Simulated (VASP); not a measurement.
Computed with PBE GGA, VASP's PBE PAW potentials (set 64) (plane waves; VASP).

VASP input:

INCAR:
```
SYSTEM  =  Rh, (111) planes slid
PREC  =  Normal; ENCUT  =  400; LREAL  =  Auto
LASPH  =  .TRUE.; SYMPREC  =  1E-4
EDIFF  =  1E-5; NELM  =  100; NELMIN  =  4
ALGO  =  Normal; LMAXMIX  =  4
ISMEAR  =  1; SIGMA  =  0.1
GGA  =  PE
IBRION  =  2; NSW  =  0; ISIF  =  2
EDIFFG  =  -0.03
LWAVE  =  .TRUE.; LCHARG  =  .FALSE.
```

File POSCAR:
```
Rh, (111) planes slid
1.0
  2.6870060000   0.0000000000   0.0000000000
 -1.3435030000   2.3270150000   0.0000000000
 -0.5038140000  -0.2908770000  19.7453790000
Rh
9
direct
  0.0000250000   0.0000120000   0.0001000000
  0.6944690000   0.3472350000   0.1112110000
  0.3889140000   0.6944570000   0.2223220000
  1.0833580000   0.0416790000   0.3334330000
  0.7778030000   0.3889010000   0.4445440000
  0.4722470000   0.7361240000   0.5556560000
  1.1666920000   0.0833460000   0.6667670000
  0.8611360000   0.4305680000   0.7778780000
  0.5555810000   0.7777900000   0.8889890000
```

KPOINTS:
```
Automatic mesh
0
Gamma
14 14 2
0 0 0
```

POTCAR, in this order: Rh_pv (PBE.64 set). Program: vasp_std.

The run wrote:

File OSZICAR:
```
       N       E                     dE             d eps       ncg     rms          rms(c)
DAV:   1     0.168427332507E+04    0.16843E+04   -0.70465E+04 19332   0.162E+03
DAV:   2     0.636576942659E+01   -0.16779E+04   -0.16287E+04 19210   0.559E+02
DAV:   3    -0.675382265826E+02   -0.73904E+02   -0.68465E+02 20130   0.120E+02
DAV:   4    -0.692375353299E+02   -0.16993E+01   -0.16688E+01 19299   0.163E+01
DAV:   5    -0.692817686646E+02   -0.44233E-01   -0.30127E-01 19809   0.205E+00    0.309E+01
DAV:   6    -0.653579424812E+02    0.39238E+01   -0.15131E+01 19170   0.204E+01    0.125E+01
DAV:   7    -0.116286091770E+03   -0.50928E+02   -0.98397E+01 25170   0.896E+01    0.575E+01
DAV:   8    -0.744746243157E+02    0.41811E+02   -0.52223E+01 22647   0.286E+01    0.271E+01
DAV:   9    -0.678963969782E+02    0.65782E+01   -0.10224E+01 19415   0.188E+01    0.174E+01
DAV:  10    -0.653625119748E+02    0.25339E+01   -0.92255E+00 19981   0.181E+01    0.800E+00
DAV:  11    -0.656805943100E+02   -0.31808E+00   -0.42756E+00 19853   0.107E+01    0.991E+00
DAV:  12    -0.649616190077E+02    0.71898E+00   -0.14187E+00 19893   0.621E+00    0.302E+00
DAV:  13    -0.648998808704E+02    0.61738E-01   -0.18130E-01 19898   0.293E+00    0.151E+00
DAV:  14    -0.648932919714E+02    0.65889E-02   -0.23569E-02 19335   0.118E+00    0.110E+00
DAV:  15    -0.648953511851E+02   -0.20592E-02   -0.51467E-02 19752   0.144E+00    0.921E-01
DAV:  16    -0.648950286883E+02    0.32250E-03   -0.65165E-03 19538   0.563E-01    0.826E-01
DAV:  17    -0.648919162232E+02    0.31125E-02   -0.45000E-03 19792   0.478E-01    0.528E-01
DAV:  18    -0.648906797393E+02    0.12365E-02   -0.92507E-04 19873   0.216E-01    0.379E-01
DAV:  19    -0.648897675963E+02    0.91214E-03   -0.10900E-03 17714   0.194E-01    0.202E-01
DAV:  20    -0.648896438964E+02    0.12370E-03   -0.11343E-04 17286   0.536E-02    0.155E-01
DAV:  21    -0.648894698741E+02    0.17402E-03   -0.30385E-04 13287   0.103E-01    0.535E-02
DAV:  22    -0.648894497488E+02    0.20125E-04   -0.63322E-05 12739   0.443E-02    0.128E-02
DAV:  23    -0.648894486910E+02    0.10578E-05   -0.64504E-06  9435   0.129E-02
   1 F= -.64889449E+02 E0= -.64888147E+02  d E =-.390637E-02
```

### OUTCAR
```
------------------------ aborting loop because EDIFF is reached ----------------------------------------
  FORCE on cell =-STRESS in cart. coord.  units (eV):
  Direction    XX          YY          ZZ          XY          YZ          ZX
  --------------------------------------------------------------------------------------
  Total        4.6686112      3.9359757      6.5763364      0.6344795      1.5188803      2.6307804
  in kB       60.5849838     51.0775071     85.3417045      8.2336977     19.7106449     34.1398714
  external PRESSURE =      65.6680651 kB  Pullay stress =       0.0000000 kB
  volume of cell :      123.46
      direct lattice vectors                 reciprocal lattice vectors
     2.687006000  0.000000000  0.000000000     0.372161432  0.214867545  0.012661199
    -1.343503000  2.327015000  0.000000000     0.000000000  0.429735090  0.006330598
    -0.503814000 -0.290877000 19.745379000     0.000000000  0.000000000  0.050644761
 POSITION                                       TOTAL-FORCE (eV/Angst)
 -----------------------------------------------------------------------------------
      0.00000     -0.00000      0.00197         0.883544      0.510114      1.360160
      1.34350      0.77567      2.19590         0.049352      0.028493     -0.018273
      0.00000      1.55134      4.38983         0.044611      0.025756     -0.005401
     -0.00000     -0.00000      6.58376         0.008259      0.004768     -0.010387
      1.34350      0.77567      8.77769         0.000000     -0.000000      0.000000
     -0.00000      1.55134     10.97164        -0.008259     -0.004768      0.010387
      0.00000      0.00000     13.16557        -0.044611     -0.025756      0.005401
      1.34350      0.77567     15.35950        -0.049352     -0.028493      0.018273
      0.00000      1.55134     17.55342        -0.883544     -0.510114     -1.360160
 -----------------------------------------------------------------------------------
    total drift:                                0.004079      0.003952      0.006974
  FREE ENERGIE OF THE ION-ELECTRON SYSTEM (eV)
  ---------------------------------------------------
  free  energy   TOTEN  =       -64.8894486910 eV

  energy  without entropy=      -64.8855423202  energy(sigma->0) =      -64.88814657
```
(Selected blocks of OUTCAR.)

OUTCAR:
```
 val. band max:       11.9349410677   @ k =  -0.3571   0.4286   0.0000

 cond. band min:      11.9360163594   @ k =   0.0000   0.3571   0.0000


 Fermi energy:        11.9358988978

 k-point     1 :       0.0000    0.0000    0.0000
  band No.  band energies     occupation
      1     -35.2302      2.00000
      2     -35.1503      2.00000
      3     -35.0297      2.00000
      4     -34.9917      2.00000
      5     -34.7777      2.00000
      6     -34.7291      2.00000
      7     -34.5474      2.00000
      8     -34.5323      2.00000
      9     -34.5284      2.00000
     10     -34.5272      2.00000
     11     -34.5194      2.00000
     12     -34.5106      2.00000
     13     -34.5068      2.00000
     14     -34.4932      2.00000
     15     -34.4928      2.00000
     16     -34.4888      2.00000
     17     -34.4723      2.00000
     18     -34.4666      2.00000
     19     -34.4528      2.00000
     20     -34.4526      2.00000
     21     -34.4357      2.00000
     22     -34.4341      2.00000
     23     -34.4332      2.00000
     24     -34.4267      2.00000
     25     -34.4239      2.00000
     26     -34.3975      2.00000
     27     -34.3951      2.00000
     28       3.9732      2.00000
     29       4.4517      2.00000
     30       4.4624      2.00000
     31       5.5307      2.00000
     32       5.5490      2.00000
     33       5.8349      2.00000
     34       5.8828      2.00000
     35       5.9451      2.00000
     36       6.0394      2.00000
     37       8.0430      2.00000
     38       8.5533      2.00000
     39       8.6030      2.00000
     40       8.6536      2.00000
     41       8.8060      2.00000
     42       8.8136      2.00000
     43       8.8153      2.00000
     44       8.8218      2.00000
     45       8.8679      2.00000
     46       8.8843      2.00000
     47       8.9128      2.00000
     48       8.9905      2.00000
     49       9.0205      2.00000
     50       9.0214      2.00000
     51       9.0320      2.00000
...
```

The cell is a supercell, built from Rh (fcc).
